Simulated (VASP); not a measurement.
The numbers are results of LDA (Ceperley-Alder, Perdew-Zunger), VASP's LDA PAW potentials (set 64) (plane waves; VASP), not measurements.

VASP input:

File KPOINTS:
```
Automatic mesh
0
Gamma
2 3 3
0 0 0
```

**POSCAR**
```
GeSe
1
   10.7464240000     0.0000000000     0.0000000000
    0.0000000000     3.8238200000     0.0000000000
    0.0000000000     0.0000000000     4.3700800000
Ge Se
4 4
Direct
  0.1210000000   0.2500000000   0.1110000000
  0.8790000000   0.7500000000   0.8890000000
  0.3790000000   0.7500000000   0.6110000000
  0.6210000000   0.2500000000   0.3890000000
  0.8540000000   0.2500000000   0.5000000000
  0.1460000000   0.7500000000   0.5000000000
  0.6460000000   0.7500000000   0.0000000000
  0.3540000000   0.2500000000   0.0000000000
```

### INCAR
```
SYSTEM = GeSe
PREC = Accurate
ENCUT = 300
EDIFF = 1E-6
NELM = 100
ALGO = Normal
LREAL = .FALSE.
LASPH = .TRUE.
ISMEAR = 0
SIGMA = 0.05
LMAXMIX = 4
LWAVE = .FALSE.
LCHARG = .FALSE.
ISIF = 2
```

POTCAR, in this order: Ge_d Se (LDA.64 set). Program: vasp_std.

The resulting files:

OSZICAR:
```
       N       E                     dE             d eps       ncg     rms          rms(c)
DAV:   1     0.732001282592E+03    0.73200E+03   -0.27742E+04   968   0.257E+03
DAV:   2     0.936883314896E+02   -0.63831E+03   -0.61465E+03   768   0.755E+02
DAV:   3    -0.317225923561E+02   -0.12541E+03   -0.12109E+03   904   0.186E+02
DAV:   4    -0.392598372903E+02   -0.75372E+01   -0.74651E+01   912   0.521E+01
DAV:   5    -0.394494830366E+02   -0.18965E+00   -0.18954E+00   904   0.827E+00    0.727E+00
DAV:   6    -0.390551689533E+02    0.39431E+00   -0.69238E-01  1080   0.439E+00    0.449E+00
DAV:   7    -0.390075546609E+02    0.47614E-01   -0.28492E-01   952   0.192E+00    0.977E-01
DAV:   8    -0.390021900796E+02    0.53646E-02   -0.29173E-02   992   0.119E+00    0.224E-01
DAV:   9    -0.390021488774E+02    0.41202E-04   -0.35126E-03   864   0.321E-01    0.812E-02
DAV:  10    -0.390021623723E+02   -0.13495E-04   -0.29918E-04  1056   0.853E-02    0.335E-02
DAV:  11    -0.390021628168E+02   -0.44448E-06   -0.36189E-05  1040   0.464E-02    0.784E-03
DAV:  12    -0.390021617636E+02    0.10532E-05   -0.47631E-06   800   0.120E-02    0.420E-03
DAV:  13    -0.390021618349E+02   -0.71250E-07   -0.62312E-07   496   0.391E-03
   1 F= -.39002162E+02 E0= -.39002162E+02  d E =-.664122E-14
```

**OUTCAR**
```
------------------------ aborting loop because EDIFF is reached ----------------------------------------
  FORCE on cell =-STRESS in cart. coord.  units (eV):
  Direction    XX          YY          ZZ          XY          YZ          ZX
  --------------------------------------------------------------------------------------
  Total       -1.3193600     -0.4045141     -4.0438418      0.0000000     -0.0000000      0.0000000
  in kB      -11.7712639     -3.6090541    -36.0789546      0.0000000     -0.0000000      0.0000000
  external PRESSURE =     -17.1530909 kB  Pullay stress =       0.0000000 kB
  volume of cell :      179.58
      direct lattice vectors                 reciprocal lattice vectors
    10.746424000  0.000000000  0.000000000     0.093054210  0.000000000  0.000000000
     0.000000000  3.823820000  0.000000000     0.000000000  0.261518586  0.000000000
     0.000000000  0.000000000  4.370080000     0.000000000  0.000000000  0.228828763
  FREE ENERGIE OF THE ION-ELECTRON SYSTEM (eV)
  ---------------------------------------------------
  free  energy   TOTEN  =       -39.0021618349 eV

  energy  without entropy=      -39.0021618349  energy(sigma->0) =      -39.00216183
```
(Selected blocks of OUTCAR.)

At this cut-off the stress carries a Pulay error, which pulls relaxed volumes low.

The structure comes from a measured GeSe entry (Pnma) of the Crystallography Open Database, whose conditions weren't checked. The cell was not relaxed at this level. The k-mesh is coarse (spacing up to 0.55 per Å, 2π included), so the numbers may not be converged in it. The run is one of a series of settings (GGA removed, POTCAR Ge_d Se (LDA.64 set) against the base run), some of them coarse on purpose.
